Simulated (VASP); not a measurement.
Here is a VASP 6.6.1 calculation.

INCAR

```
SYSTEM = NiC
ALGO = Fast
EDIFF = 1E-6
ENCUT = 520
GGA = PE
ISIF = 2
ISMEAR = 0
LASPH = .True.
LCHARG = .False.
LDAU = .True.
LDAUJ = 0 0
LDAUL = 2 -1
LDAUPRINT = 1
LDAUTYPE = 2
LDAUU = 5 0
LMAXMIX = 4
LREAL = .False.
LWAVE = .False.
NBANDS = 14
NELM = 150
PREC = Accurate
SIGMA = 0.1037
```

File KPOINTS:

```
k-points
0
Gamma
  6 6 6
  0 0 0
```

File POSCAR:

```
NiC
1.0
    3.1994790000      0.0000000000      0.0000000000
    0.0000000000      3.1994790000      0.0000000000
    0.0000000000      0.0000000000      3.1994790000
Ni C
1 1
Direct
    0.0000000000      0.0000000000      0.0000000000
    0.5000000000      0.5000000000      0.5000000000
```

Potentials or basis: VASP PAW PBE potentials, release 64 (Ni, C).

Command:

```console
$ cat potpaw_PBE.64/Ni/POTCAR potpaw_PBE.64/C/POTCAR > POTCAR
$ mpirun -np 1 vasp_std > vasp.out
```

(1) What does it give for the pressure?

(2) Predict the band gap on the k mesh.

Answers

(1) -32.2 GPa.

(2) none (metal or under the smearing width).

Caveat: the pressure on the cell as given is tens of GPa; U without spin polarisation on a metal has little footing; the U is typed as a test and isn't derived for this compound.

The PBE+U single point behind this (2 atoms in its input) took 25 s of wall time on one MPI rank of AMD EPYC 7571. The host was shared with other jobs.
